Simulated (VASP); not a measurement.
Input of a VASP 6.6.1 run:

File INCAR:

```
SYSTEM = SnSeS
PREC = Accurate
ENCUT = 520
EDIFF = 1E-6
ISMEAR = 0
SIGMA = 0.02
LREAL = .False.
LASPH = .True.
NELM = 100
ALGO = Normal
ISIF = 2
LWAVE = .False.
LCHARG = .False.
LDIPOL = .True.
IDIPOL = 3
DIPOL = 0.5 0.5 0.500
GGA = PE
IVDW = 12
NBANDS = 20
```

Contents of KPOINTS:

```
Automatic mesh
0
Gamma
  9 9 1
  0 0 0
```

Contents of POSCAR:

```
SnSeS
1.0
    3.7473834278      0.0000000000      0.0000000000
   -1.8736917139      3.2453292462      0.0000000000
    0.0000000000      0.0000000000     32.0000000000
Sn S Se
1 1 1
Direct
    0.0000000000      0.0000000000      0.5016219956
    0.3333333333      0.6666666667      0.5473322610
    0.6666666667      0.3333333333      0.4510457434
```

Potentials or basis: VASP PAW PBE potentials, release 64 (Sn_d, S, Se).

Launch:

```sh
$ cat potpaw_PBE.64/Sn_d/POTCAR potpaw_PBE.64/S/POTCAR potpaw_PBE.64/Se/POTCAR > POTCAR
$ mpirun -np 1 vasp_std > vasp.out
```

(1) Predict the dispersion energy per atom.

(2) What does it give for the largest force?

(3) Estimate the band gap on the k mesh.

Answers

(1) -0.242 eV.

(2) 0.027 eV/Å.

(3) 1.00 eV, indirect (least direct gap 1.43 eV).

Caveat: spin-orbit coupling is left out, which moves the levels of the heavy elements.

Time and hardware: the PBE+D3(BJ) single point behind this (3 atoms in its input) took 85 s (wall time) on one MPI rank of AMD EPYC 9R45 (Zen 5). The host was shared with other jobs, which can slow a run.
